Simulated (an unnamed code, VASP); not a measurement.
# SnSeS: VASP beside the unnamed code

One calculation is typed for both programs; each brings its own data sets. How far apart do they land? The cell is taken from a series of runs on this material, whose earlier steps may have relaxed, scaled, displaced or heated it; both programs get it as it stands.

Method: plane waves, with VASP 6.6.1 beside it; HSE06, in the unnamed code.

## 1. The structure

The cell holds 6 atoms: 2 Sn, 2 S and 2 Se. Cell: a = 3.754 Å, b = 3.754 Å, c = 41.200 Å, α = 90.0°, β = 90.0°, γ = 120.0°. Vacuum lies along c.

As a file:

```xyz
6
Lattice="3.7538 0.0000 0.0000 -1.8769 3.2509 0.0000 0.0000 0.0000 41.2000" Properties=species:S:1:pos:R:3
Sn    0.0000    0.0000   17.7262
Sn    0.0000    0.0000   23.6289
S     0.0000    2.1673   19.1861
S     0.0000    2.1673   25.0890
Se    1.8769    1.0836   16.1110
Se    1.8769    1.0836   22.0155
```

## 2. VASP: single point, HSE06

A single point takes one fixed geometry, so differences don't come from the geometry; what else differs is listed under the comparison.

Lines of VASP's logs that name or quote its potential files are left out.

The run reads the wave functions of an earlier VASP run, which isn't shown here.

Contents of INCAR:

```
SYSTEM = SnSeS
PREC = Accurate
ENCUT = 400
EDIFF = 1E-06
NELM = 100
ISMEAR = 0
SIGMA = 0.01
LREAL = .FALSE.
ALGO = Normal
LHFCALC = .TRUE.
AEXX = 0.25
GGA = PE
HFSCREEN = 0.208
LASPH = .TRUE.
NBANDS = 32
PRECFOCK = Fast
LORBIT = 11
LWAVE = .FALSE.
LCHARG = .FALSE.
ISIF = 2
LDIPOL = .TRUE.
IDIPOL = 3
DIPOL = 0.5 0.5 0.501
LVHAR = .TRUE.
```

Contents of POSCAR:

```
SnSeS
1.0
    3.7538107982      0.0000000000      0.0000000000
   -1.8769053991      3.2508955122      0.0000000000
    0.0000000000      0.0000000000     41.2000000000
Sn S Se
2 2 2
Direct
    0.0000000000      0.0000000000      0.4302469674
    0.0000000000      0.0000000000      0.5735173922
    0.3333333333      0.6666666667      0.4656831609
    0.3333333333      0.6666666667      0.6089569080
    0.6666666667      0.3333333333      0.3910430920
    0.6666666667      0.3333333333      0.5343560143
```

Contents of KPOINTS:

```
Automatic mesh
0
Gamma
6 6 1
0 0 0
```

Potentials, in the order of the species: Sn_d, S and Se (PBE family, release 64).

The run is started by

```sh
$ export OMP_NUM_THREADS=3
$ mpirun -np 1 vasp_std
```

Numbers of over 12 decimals in the logs are rounded to 6 here.

Log:

```text
[banner, memory and clock lines left out]
running    1 mpi-ranks, on    1 nodes
 distrk:  each k-point on    1 cores,    1 groups
 distr:  one band on    1 cores,    1 groups
 Offloading initialized ...    1 GPUs detected
 POSCAR found type information on POSCAR SnS Se
 POSCAR found :  3 types and       6 ions
 LDA part: xc-table for (Slater+PW92), standard interpolation
 found WAVECAR, reading the header
 POSCAR, INCAR and KPOINTS ok, starting setup
 FFT: planning ... GRIDC
 FFT: planning ... GRID_SOFT
 FFT: planning ... GRID
 reading WAVECAR
 the WAVECAR file was read successfully
 initial charge from wavefunction
 entering main loop
       N       E                     dE             d eps       ncg     rms          rms(c)
DAV:   1    -0.305852723346E+02   -0.30585E+02   -0.11340E+00   512   0.785E+00    0.259E+00
DAV:   2    -0.306050592658E+02   -0.19787E-01   -0.10540E-01   552   0.155E+00    0.171E+00
DAV:   3    -0.306018424392E+02    0.32168E-02   -0.98836E-03   712   0.580E-01    0.105E+00
DAV:   4    -0.306011358583E+02    0.70658E-03   -0.21273E-03   576   0.245E-01    0.598E-01
DAV:   5    -0.306008813638E+02    0.25449E-03   -0.27150E-04   576   0.117E-01    0.343E-01
DAV:   6    -0.306007652649E+02    0.11610E-03   -0.98389E-05   552   0.687E-02    0.188E-01
DAV:   7    -0.306007263940E+02    0.38871E-04   -0.39044E-05   560   0.384E-02    0.105E-01
DAV:   8    -0.306007093311E+02    0.17063E-04   -0.10292E-05   512   0.226E-02    0.597E-02
DAV:   9    -0.306007015882E+02    0.77429E-05   -0.56602E-06   520   0.172E-02    0.340E-02
DAV:  10    -0.306006978678E+02    0.37205E-05   -0.24015E-06   416   0.135E-02    0.200E-02
DAV:  11    -0.306006960099E+02    0.18579E-05   -0.18806E-06   392   0.114E-02    0.119E-02
DAV:  12    -0.306006950778E+02    0.93212E-06   -0.14231E-06   392   0.990E-03
   1 F= -.30600695E+02 E0= -.30600695E+02  d E =-.948935E-16
```

From OUTCAR (step 2):

```text
ion  position               nearest neighbor table
   1  0.000  0.000  0.430-   3 2.61   3 2.61   3 2.61   5 2.70   5 2.70   5 2.70
   2  0.000  0.000  0.574-   4 2.61   4 2.61   4 2.61   6 2.70   6 2.70   6 2.70
   3  0.333  0.667  0.466-   1 2.61   1 2.61   1 2.61
   4  0.333  0.667  0.609-   2 2.61   2 2.61   2 2.61
   5  0.667  0.333  0.391-   1 2.70   1 2.70   1 2.70
   6  0.667  0.333  0.534-   2 2.70   2 2.70   2 2.70

  LATTYP: Found a hexagonal cell.
 ALAT       =     3.7538107982
 C/A-ratio  =    10.9755132091

 Subroutine GETGRP returns: Found  6 space group operations
 (whereof  6 operations were pure point group operations)

The static configuration has the point symmetry C_3v.

 Found      7 irreducible k-points:

   k-points           NKPTS =      7   k-points in BZ     NKDIM =     36   number of bands    NBANDS=     32

   dimension x,y,z NGX =    24 NGY =   24 NGZ =  270
   dimension x,y,z NGXF=    48 NGYF=   48 NGZF=  540

   ENCUT  =  400.0 eV  29.40 Ry    5.42 a.u.   6.12  6.12 67.19*2*pi/ulx,y,z

   NELECT =      52.0000    total number of electrons

 k-points in reciprocal lattice and weights: Automatic mesh
   0.00000000  0.00000000  0.00000000       0.028
   0.16666667  0.00000000  0.00000000       0.167
   0.33333333  0.00000000  0.00000000       0.167
   0.50000000  0.00000000  0.00000000       0.083
   0.16666667  0.16666667  0.00000000       0.167
   0.33333333  0.16666667  0.00000000       0.333
   0.33333333  0.33333333  0.00000000       0.056

  exchange ACFDT corr.  =         0.00000000  see jH, gK, PRB 81, 115126

 dipolmoment           0.000000      0.000000      0.046649 electrons x Angstroem

 average (electrostatic) potential at core
       1-104.0993       2-103.8582       3 -90.5084       4 -90.2248       5 -56.8883
       6 -56.6777

 E-fermi :  -3.5035

 k-point     1 :       0.0000    0.0000    0.0000
  band No.  band energies     occupation
    ...
     22      -4.3572      2.00000
     23      -3.7719      2.00000
     24      -3.7719      2.00000
     25      -3.5572      2.00000
     26      -3.5572      2.00000
     27      -1.3756      0.00000
     28      -0.5517      0.00000
     29       0.3820      0.00000
     30       0.6947      0.00000
     31       1.9729      0.00000
    ...

 k-point     2 :       0.1667    0.0000    0.0000
  band No.  band energies     occupation
    ...
     22      -5.1021      2.00000
     23      -4.8781      2.00000
     24      -4.0834      2.00000
     25      -3.8786      2.00000
     26      -3.6103      2.00000
     27      -0.6760      0.00000
     28      -0.3125      0.00000
     29       1.1949      0.00000
     30       1.6129      0.00000
     31       2.2945      0.00000
    ...

 k-point     3 :       0.3333    0.0000    0.0000
  band No.  band energies     occupation
    ...
     22      -5.8922      2.00000
     23      -4.8496      2.00000
     24      -4.2718      2.00000
     25      -4.1757      2.00000
     26      -3.8425      2.00000
     27      -1.6240      0.00000
     28      -1.1949      0.00000
     29       1.4461      0.00000
     30       1.7911      0.00000
     31       2.8205      0.00000
    ...

  Total       -1.1041200     -1.1041200     -1.7523572      0.0000000      0.0000000      0.0000000
  in kB       -3.5184732     -3.5184732     -5.5841953      0.0000000      0.0000000      0.0000000
  external PRESSURE =      -4.2070473 kB  Pullay stress =       0.0000000 kB

  energy-cutoff  :      400.00
  volume of cell :      502.77
      direct lattice vectors                 reciprocal lattice vectors
     3.753810798  0.000000000  0.000000000     0.266395952  0.153803774 -0.000000000
    -1.876905399  3.250895512  0.000000000     0.000000000  0.307607549  0.000000000
     0.000000000  0.000000000 41.200000000     0.000000000 -0.000000000  0.024271845

 POSITION                                       TOTAL-FORCE (eV/Angst)
 -----------------------------------------------------------------------------------
      0.00000      0.00000     17.72618         0.000000     -0.000000     -0.070585
      0.00000      0.00000     23.62892         0.000000      0.000000      0.055299
     -0.00000      2.16726     19.18615        -0.000000      0.000000     -0.533126
     -0.00000      2.16726     25.08902         0.000000      0.000000     -0.395196
      1.87691      1.08363     16.11098         0.000000      0.000000      0.397097
      1.87691      1.08363     22.01547        -0.000000      0.000000      0.546511
 -----------------------------------------------------------------------------------
    total drift:                               -0.000001     -0.000001     -0.001875

  FREE ENERGIE OF THE ION-ELECTRON SYSTEM (eV)
  ---------------------------------------------------
  free  energy   TOTEN  =       -30.6006950778 eV

  energy  without entropy=      -30.6006950778  energy(sigma->0) =      -30.60069508

 vacuum level on the upper side and lower side of the slab         3.416         2.724

 total charge
# of ion       s       p       d       tot
------------------------------------------
    1        1.022   1.019  10.125  12.165
    2        1.020   1.019  10.125  12.164
    3        1.360   2.327   0.000   3.688
    4        1.357   2.330   0.000   3.687
    5        1.494   2.366   0.027   3.887
    6        1.497   2.363   0.029   3.889
--------------------------------------------------
tot          7.749  11.424  20.306  39.479

[... 3 further parts left out ...]
```

## 3. The unnamed code: single point, HSE06

The unnamed code runs on its PAW soft_1 files.

The same cell, functional and mesh now go to the unnamed code, which takes its cutoff from its data sets.

Contents of input.yaml:

```yaml
crystal:
  lattice:
    - [3.7538107982, 0.0, 0.0]
    - [-1.8769053991, 3.2508955122, 0.0]
    - [0.0, 0.0, 41.2]
  atoms:
    - { symbol: Sn, position: [0.0, 0.0, 0.4302469674] }
    - { symbol: S, position: [0.3333333333, 0.6666666667, 0.4656831609] }
    - { symbol: Se, position: [0.6666666667, 0.3333333333, 0.391043092] }
    - { symbol: Sn, position: [0.0, 0.0, 0.5735173922] }
    - { symbol: S, position: [0.3333333333, 0.6666666667, 0.608956908] }
    - { symbol: Se, position: [0.6666666667, 0.3333333333, 0.5343560143] }
  periodic: [true, true, false]
kpoints:
  mp_grid: { grid: [6, 6, 1] }
  band_path:
    path:
      - [0.0, 0.0, 0.0]
      - [0.5, 0.0, 0.0]
      - [0.3333333333, 0.3333333333, 0.0]
      - [0.05, 0.0, 0.0]
    npoints: 1
hamiltonian:
  xc: hse06
  pseudopotentials: { kind: paw, paw: { folder: soft_1 } }
scf:
  occupations: { method: fixed }
  n_extra_bands: 6
output:
  eigenvalues: true
```

The run is started by

```sh
$ dft run input.yaml --threads 4 --pin off --max-ram 17510MiB --backend cpu --events-out ev --progress --plain --runs-dir out
```

Log:

```text
scf.n_extra_bands = 6 over 36 filled bands (N_el = 72.0): the run solves 42 bands
Engine: dft, aarch64-unknown-linux-gnu
Pseudopotentials: kind: paw
Pseudopotential: Sn, paw, valence charge 14, recommended cutoff 420 eV (normal), soft_1/Sn.paw
Pseudopotential: S, paw, valence charge 6, recommended cutoff 420 eV (normal), soft_1/S.paw
Pseudopotential: Se, paw, valence charge 16, recommended cutoff 420 eV (normal), soft_1/Se.paw
Functional definition: HSE06
  parameter a = 0.25
  parameter omega = 0.11/bohr
  exchange = pbe_x - a*pbe_x_sr(omega) + a*exact_x_sr(omega)
  correlation = pbe_c
davidson cushion auto → on  (no smearing: the cushion is to keep the highest requested band from converging to the state above it; pin scf.eigensolver.cushion to override)
Crystal: 6 atoms, lattice volume = 502.774 Å³
Basis set: ecut = 420 eV, 9893 PW (Γ)
Bands: 42, of which v1, the nominal top of the filled ones, is band 36 counted from 1 (35 counted from 0)
Symmetry: 6 space group operations
Space group: P3m1 (ITA 156), of the structure as read, at distance tolerance 8.0e-5 Å
k-points: 7 of 36 (time reversal used)
Non-local potential: Sn, projectors of the file, l = 0: 2, l = 1: 2, l = 2: 2, l = 3: 1
Non-local potential: S, projectors of the file, l = 0: 2, l = 1: 2, l = 2: 1
Non-local potential: Se, projectors of the file, l = 0: 2, l = 1: 2, l = 2: 3, l = 3: 1
PAW form: soft (Blöchl's): semilocal exchange-correlation on the pseudo side does not see the compensation charge
PAW frozen core: Sn, regenerated for the run's functional, and the local potential with it (the file was generated under x = pbe(κ = 0.804, μ = 0.219515), c = pbe(β = 0.066725))
PAW frozen core: S, regenerated for the run's functional, and the local potential with it (the file was generated under x = pbe(κ = 0.804, μ = 0.219515), c = pbe(β = 0.066725))
PAW frozen core: Se, regenerated for the run's functional, and the local potential with it (the file was generated under x = pbe(κ = 0.804, μ = 0.219515), c = pbe(β = 0.066725))
PAW one-centre angular grid: Sn, 590 points (default); XC on 64 Gauss nodes
PAW one-centre angular grid: S, 110 points (default); XC on 64 Gauss nodes
PAW one-centre angular grid: Se, 590 points (default); XC on 64 Gauss nodes
Initial density: superposition of atomic densities (neutral atoms: chi_scale 0, normalization atom)
Initial wavefunctions: pseudopotential atomic-orbital guess
Functional: x = pbe(κ = 0.804, μ = 0.219515), c = pbe(β = 0.066725), warm-up for x = pbe(κ = 0.804, μ = 0.219515) + 0.25 (exact − pbe) at short range (hse, ω = 0.207870 Å⁻¹), c = pbe(β = 0.066725); HSE06 as pw.x's `hse` composes it (authors' and Libxc's form: `xc: wpbeh`)
iter 1 solved again at ethr=4.36e-3 eV; its pass at ethr=1.00e-1 eV (dr2=3.14e0 eV) is discarded
SCF iter   1: F=—  HF=-24793.631425 eV  |F-HF|=—  |Δ(HF+E_count)|=         —  Δρ=1.89e-2  dr2=2.92e0  ethr=4.36e-3  ⟨swp⟩=5.7  Hψ=1664  notcnv=0
preconditioner: auto → none  [insulator: Δε(μ)=1.152 eV  Ē_g=14.899 eV  n_scr=54 (ndim 8)  ℏωp=11.9 eV  f_vac=0.694]
SCF iter   2: F=—  HF=-24793.232370 eV  |F-HF|=—  |Δ(HF+E_count)|=   3.99e-1  Δρ=1.08e-2  dr2=3.77e0  ethr=4.05e-3  ⟨swp⟩=5.9  Hψ=831  notcnv=0  defer=2
SCF iter   3: F=—  HF=-24795.821454 eV  |F-HF|=—  |Δ(HF+E_count)|=    2.59e0  Δρ=2.79e-2  dr2=2.30e2  ethr=4.05e-3  ⟨swp⟩=6.0  Hψ=790  notcnv=0  defer=7  recentre
SCF iter   4: F=—  HF=-24792.957389 eV  |F-HF|=—  |Δ(HF+E_count)|=    2.86e0  Δρ=6.73e-3  dr2=9.86e-1  ethr=4.05e-3  ⟨swp⟩=4.4  Hψ=729  notcnv=0
SCF iter   5: F=—  HF=-24792.956251 eV  |F-HF|=—  |Δ(HF+E_count)|=   1.14e-3  Δρ=3.92e-3  dr2=9.26e-1  ethr=1.37e-3  ⟨swp⟩=2.6  Hψ=657  notcnv=0
SCF iter   6: F=—  HF=-24792.930732 eV  |F-HF|=—  |Δ(HF+E_count)|=   2.55e-2  Δρ=2.71e-3  dr2=5.32e-1  ethr=1.29e-3  ⟨swp⟩=2.0  Hψ=651  notcnv=0
SCF iter   7: F=—  HF=-24792.895865 eV  |F-HF|=—  |Δ(HF+E_count)|=   3.49e-2  Δρ=1.26e-3  dr2=1.38e-1  ethr=7.39e-4  ⟨swp⟩=2.4  Hψ=654  notcnv=0  defer=3
iter 8 solved again at ethr=1.51e-5 eV; its pass at ethr=1.92e-4 eV (dr2=1.09e-2 eV) is discarded
SCF iter   8: F=—  HF=-24792.879753 eV  |F-HF|=—  |Δ(HF+E_count)|=   1.61e-2  Δρ=4.74e-4  dr2=1.05e-2  ethr=1.51e-5  ⟨swp⟩=4.4  Hψ=1397  notcnv=0  defer=5
[...]
SCF 1 stopped early in 11 iterations: F = -24792.878181 eV  dr2 = 3.21e-5
  greatest PAW one-centre occupation: 1.000 electrons in one spin orbital (limit 2), on the Se atom at site 5 (counted from 0), in its partial waves of l = 2
Initial density: handed on by an earlier stage of this run
Initial wavefunctions: those handed on with the density
Functional: x = pbe(κ = 0.804, μ = 0.219515) + 0.25 (exact − pbe) at short range (hse, ω = 0.207870 Å⁻¹), c = pbe(β = 0.066725); HSE06 as pw.x's `hse` composes it (authors' and Libxc's form: `xc: wpbeh`)
Exchange kernel: α = 0.2500, screened, ω = 0.2079 Å⁻¹, Wigner–Seitz truncation, v(0) = 1046.5624 eV·Å³, q-mesh 6×6×1, nearest image of the exchange supercell L = 22.52 Å, pair-density grid 18×18×180, without the augmentation charges, whose exchange is taken in its separable form by FFT convolution over the k-point mesh (sized by the pseudopotential files, 24×24×288 at the most), smooth part of the exact exchange by density-matrix convolution
Frozen-core exchange: fock
[...]
preconditioner: auto → none  [insulator: Δε(μ)=1.507 eV  Ē_g=10.424 eV  n_scr=54 (ndim 8)  ℏωp=9.4 eV  f_vac=0.698]
[...]
SCF iter   6: F=—  HF=-24805.189772 eV  |F-HF|=—  |Δ(HF+E_count)|=   1.25e-4  Δρ=6.04e-5  dr2=1.17e-4  ethr=4.46e-7  ⟨swp⟩=3.6  Hψ=705  notcnv=0
SCF iter   7: F=—  HF=-24805.190396 eV  |F-HF|=—  |Δ(HF+E_count)|=   6.24e-4  Δρ=9.98e-5  dr2=2.46e-4  ethr=3.47e-8  ⟨swp⟩=5.9  Hψ=1222  notcnv=0
SCF iter   8: F=-24805.190355 eV  HF=-24805.190358 eV  |F-HF|=2.64e-6  |Δ(HF+E_count)|=   3.78e-5  Δρ=1.94e-5  dr2=7.08e-6  ethr=3.47e-8  ⟨swp⟩=5.0  Hψ=847  notcnv=0
SCF 2 stopped early in 8 iterations: F = -24805.190355 eV  dr2 = 7.08e-6
hybrid outer 1: dexx = +2.495e-2 eV, tail = 1.86e-4 eV
Exchange kernel: α = 0.2500, screened, ω = 0.2079 Å⁻¹, Wigner–Seitz truncation, v(0) = 1046.5624 eV·Å³, q-mesh 6×6×1, nearest image of the exchange supercell L = 22.52 Å, pair-density grid 18×18×180, without the augmentation charges, whose exchange is taken in its separable form by FFT convolution over the k-point mesh (sized by the pseudopotential files, 24×24×288 at the most), smooth part of the exact exchange by density-matrix convolution
Frozen-core exchange: fock
SCF iter   1: F=—  HF=-24805.190026 eV  |F-HF|=—  |Δ(HF+E_count)|=         —  Δρ=3.24e-5  dr2=1.58e-5  ethr=1.29e-6  ⟨swp⟩=3.4  Hψ=682  notcnv=0
preconditioner: auto → none  [insulator: Δε(μ)=1.470 eV  Ē_g=10.425 eV  n_scr=54 (ndim 8)  ℏωp=9.4 eV  f_vac=0.699]
SCF iter   2: F=—  HF=-24805.190028 eV  |F-HF|=—  |Δ(HF+E_count)|=   2.20e-6  Δρ=2.05e-5  dr2=1.55e-5  ethr=1.95e-8  ⟨swp⟩=4.7  Hψ=1012  notcnv=0
iter 3 solved again at ethr=1.58e-9 eV; its pass at ethr=1.91e-8 eV (dr2=1.14e-6 eV) is discarded
SCF iter   3: F=—  HF=-24805.190026 eV  |F-HF|=—  |Δ(HF+E_count)|=   1.85e-6  Δρ=1.29e-5  dr2=1.50e-6  ethr=1.58e-9  ⟨swp⟩=3.1  Hψ=1378  notcnv=0
SCF iter   4: F=—  HF=-24805.190029 eV  |F-HF|=—  |Δ(HF+E_count)|=   2.57e-6  Δρ=1.16e-5  dr2=7.88e-7  ethr=1.58e-9  ⟨swp⟩=6.3  Hψ=848  notcnv=0  defer=1
SCF iter   5: F=—  HF=-24805.190028 eV  |F-HF|=—  |Δ(HF+E_count)|=   1.76e-7  Δρ=4.50e-6  dr2=1.25e-7  ethr=1.05e-9  ⟨swp⟩=3.0  Hψ=670  notcnv=0
SCF iter   6: F=-24805.190028 eV  HF=-24805.190028 eV  |F-HF|=1.92e-9  |Δ(HF+E_count)|=   1.85e-8  Δρ=7.06e-7  dr2=1.68e-8  ethr=1.30e-10  ⟨swp⟩=3.9  Hψ=765  notcnv=0
SCF 3 converged in 6 iterations: F = -24805.190028 eV  dr2 = 1.68e-8
hybrid outer 2: dexx = +2.671e-6 eV, tail = 1.12e-7 eV, Δε = 2.60e-3 eV (about 1.09e-4 eV left of the loop's levels)
NSCF: frozen V_eff on 4 k-points
hybrid SCF converged: 2 outer / 14 inner (+11 warm-up), last move |dexx| = 2.67e-6 eV, tail = 1.12e-7 eV
Stability not checked: this state was not tested for a lower state beside it, because the functional holds exact exchange (a hybrid, or Hartree-Fock), whose exchange loop this test does not read (fock_operator; see scf.lower_state_search)
Free energy (F): -24805.190028 eV
Frozen-core exchange: fock
Harris-Foulkes:  -24805.190028 eV  (|F-HF|=1.92e-9)
Internal energy: -24805.190028 eV  (E = F + TS)
E sigma→0 (E₀):  -24805.190028 eV
Fermi energy:    -6.654213 eV
--- Per-component energies (eV) ---
  E_band       = -2132.792839
  E_kinetic    = 764.478926
  E_local      = -262842.310904  (includes V_loc(G=0)·N_el)
  E_nonlocal   = -358.277882
  E_hartree    = 131010.652848
  E_xc         = -480.694641
  E_vxc        = -405.261151  (∫ρ·V_xc dr)
  E_exx        = -231.890330  (= α·E_x^exact, valence–valence)
  E_paw        = -14114.039797  (= ΣΔE_a)
  E_vpaw       = -848.941718  (= ΣTr[D̂ρ^β])
  E_aug_tail   = -0.000154  (compensation charges beyond the density's cutoff)
  E_ewald      = 121448.702794
  E_core_change = -1.810887  (= ΣΔE_core)
  E_smearing   = -0.000000  (= −TS)
  E_closure    = -0.000000  (closes the sum)
  Σ components = -24805.190028   (vs F -24805.190028, Δ=1.09e-11)
--- Band table (eV; the first three rows and the last of 7) ---
  k-point 0: bands = [... 32 lower, -6.8661, -6.8661, -6.6542, -6.6542, -4.4805, -3.6553, -2.7218, -2.4102, ... 2 higher]
  k-point 1: bands = [... 32 lower, -7.9774, -7.1789, -6.9741, -6.7078, -3.7753, -3.4131, -1.9131, -1.4943, ... 2 higher]
  k-point 2: bands = [... 32 lower, -7.9464, -7.3680, -7.2723, -6.9404, -4.7232, -4.2948, -1.6607, -1.3171, ... 2 higher]
  k-point 6: bands = [... 32 lower, -8.3120, -8.1002, -7.5150, -7.3432, -4.3334, -3.5823, -0.7622, -0.6123, ... 2 higher]
  the weakly bound empty levels are not read free of the cell's end (exact_exchange)
```

Run time: 4.8 min. Hardware: 4 threads of Arm Neoverse V1, shared host; peak memory 9.1 GiB.

## 4. Differences

Known differences besides the potentials themselves: exact exchange at q = 0 is treated differently, which shows on coarse meshes; VASP keeps PBE cores, the unnamed code makes them for the functional; fixed occupations in the unnamed code, narrow Gaussian smearing in VASP; the unnamed code cuts the interaction across the vacuum, VASP repeats the sheet with a dipole correction (LDIPOL); the data sets hold 72 valence electrons in the unnamed code (on its PAW soft_1 files) and 52 in VASP; the cutoff is 420 eV in the unnamed code and 400 eV in VASP; VASP takes a coarser grid for exact exchange (PRECFOCK = Fast). Total energies have different zeros and are not compared.

Compared:

| quantity | unnamed code | VASP | difference |
| --- | --- | --- | --- |
| gap on the k mesh (eV) | 1.470 | 1.473 | -0.003 |

A gap on the mesh is an upper bound, since the band edges may lie between its points. Where the cell holds vacuum, a pressure given here is an average over it and none of the material.

## 5. Outcome

```json
{
  "difference in gap on the k mesh (single point, HSE06)": "-0.0029 eV"
}
```

In words: The difference in gap on the k mesh is -0.0029 eV (single point, HSE06), within the 0.08 eV picked in this series as the mark of a large difference. The data sets hold unlike numbers of valence electrons (72 in the unnamed code and 52 in VASP), so part of the differences may come from the potentials. How closely two codes agree says nothing of how well the functional describes the real material.

[Lines on the potential files, build, host, timing and source positions are cut from VASP's logs without a mark.]

[Logs are printed without paths, hosts, clocks, repeated set-up lines and the standing remarks that a program may print on its own settings, such as how far it seeks lower states.]

[Hosts, paths, dates, database ids (printed as entryN), source tags and the programs' standing remarks are cut or masked in the printed files.]

[VASP runs that did not converge can be left out without a line of their own.]
